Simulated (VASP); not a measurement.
Crystal: Be3Rh.

```
Be Rh
1.0
    -2.13453    2.13453    2.13453
     2.13453   -2.13453    2.13453
     2.13453    2.13453   -2.13453
Be Rh
3 1
Direct
  0.00000 0.50000 0.50000
  0.50000 0.00000 0.50000
  0.50000 0.50000 0.00000
  0.00000 0.00000 0.00000
```

The cell was built by a generator and needn't be a form met in nature.

The cell isn't the ideal one: random cell by space group and Wyckoff sites (Im-3m, No. 229).

* Program: VASP 6.6.1
* Task: relaxation of cell and atoms
* Functional: PBE
* Potentials or basis: VASP PAW PBE potentials, release 64 (Be, Rh_pv)
* Cutoff: 600 eV
* k mesh: 6 × 6 × 6
* Occupations: gaussian, width 0.1 eV
* Spin: no spin polarisation

At the start: pressure 22.3 GPa; volume 9.73 Å³/atom.

**Question.** How do energy, volume and symmetry change on relaxing?

**Answer.** Over 3 steps the energy falls by 89.4 meV/atom and the volume is 11.16 Å³/atom (+14.7 %); space group Im-3m (No. 229, to 0.05 Å).

Step by step:
```tsv
step	energy change (eV)	largest force (eV/Å)	pressure (GPa)	volume (Å³)
1	0.0000	0.0000	22.33	38.90
2	-0.3139	0.0000	-5.67	47.04
3	-0.3575	0.0000	0.14	44.64
```

Final structure:
```
Be Rh
1.0
    -2.23464    2.23464    2.23464
     2.23464   -2.23464    2.23464
     2.23464    2.23464   -2.23464
Be Rh
3 1
Cartesian
  2.2346 0.0000 0.0000
  0.0000 2.2346 0.0000
  0.0000 0.0000 2.2346
  0.0000 0.0000 0.0000
```

The PBE cell relaxation behind this (4 atoms in its input) took 31 s of wall time on one MPI rank of Intel Xeon Platinum 8488C (Sapphire Rapids). Command: `mpirun -np 1 vasp_std > vasp.out`. The host was shared, so the time is rough.
